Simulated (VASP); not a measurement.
Computed with PBEsol GGA, VASP's PBE PAW potentials (set 64) (plane waves; VASP). For the first row: Settings: 400 eV cut-off, 12×12×12 Γ-centred mesh, tetrahedra with Blöchl corrections, potentials Y_sv Ir.

```csv
system,energy (eV/atom)
YIr (space group Pm-3m),-9.0876
Y (hcp),-6.8193
Ir (fcc),-9.8195
```

The references are the elements' solids at the same level; no temperature or zero-point terms are added.   Spin-orbit coupling is left out, which shifts such energies by up to tenths of an eV for the heavy elements here.

Problem. What is the formation energy per atom of YIr?

Solution. The references average (1×(-6.8193) + 1×(-9.8195))/2 = -8.3194 eV, so the formation energy is -9.0876 − (-8.3194) = -0.768 eV/atom.
